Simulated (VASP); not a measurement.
Sr2TlClF2 (an interface model): single point with PBEsol

Crystal: Sr2TlClF2 (an interface model).

```
CELL_PARAMETERS angstrom
4.03058 0.00768 -0.00067
0.01086 5.69337 0.00703
-0.00126 0.00943 7.61467
ATOMIC_POSITIONS crystal
Sr 0.81336 0.99742 0.14499
Sr 0.37259 0.46867 0.41883
F 0.85838 0.49335 0.18008
F 0.38946 0.92258 0.44329
Tl 0.15757 0.60238 0.75220
Cl 0.69958 0.10817 0.75598
```

The cell was built by a generator and needn't be a form met in nature.

- Program: VASP 6.6.1
- Task: single point
- Functional: PBEsol
- Potentials or basis: VASP PAW PBE potentials, release 64 (Sr_sv, F, Tl_d, Cl)
- Cutoff: 520 eV
- k mesh: 4 × 3 × 2
- Occupations: fermi-dirac, width 0.05 eV
- Spin: no spin polarisation

```
Pressure               : -3.1 GPa
Largest force          : 2.599 eV/Å
Band gap on the k mesh : none (metal or under the smearing width)
```

Forces in eV/Å, atoms in the order of the input:
```
Sr  -0.137 -0.266 -0.538
Sr   0.868 -0.256 -1.942
F   -0.064 -0.180  1.117
F   -0.028 -0.483 -1.519
Tl  -0.868  0.925  2.268
Cl   0.230  0.260  0.613
```

Stress tensor (GPa, compression positive):
```
-1.60 -0.41 -2.18
-0.41 -6.99  3.26
-2.18  3.26 -0.76
```

Levels at points of the mesh, in eV from the Fermi level:
| k point | band 25 | band 26 | band 27 | band 28 | band 29 | band 30 |
| --- | --- | --- | --- | --- | --- | --- |
| (0.00, 0.00, 0.00) | -3.58 | -3.09 | -0.78 | -0.03 | 0.94 | 1.78 |
| (0.50, 0.00, 0.00) | -3.40 | -3.30 | -0.82 | 0.10 | 0.92 | 1.04 |
| (0.00, 0.00, 0.50) | -3.76 | -3.08 | -1.24 | 0.31 | 1.29 | 1.83 |
| (0.50, 0.00, 0.50) | -3.39 | -3.29 | -0.83 | 0.22 | 0.63 | 1.24 |

Wall time 69 s on 1 thread of Intel(R) Xeon(R) 6975P-C (Granite Rapids), with other jobs on the host, peak memory 0.31 GiB.

Caveat: the k mesh is coarse (spacing up to 0.41 Å⁻¹), so the values aren't converged; the PAW data sets were made with another functional, which shifts forces and pressure a little. The run has no spin-orbit coupling, so splittings on Tl are missing.
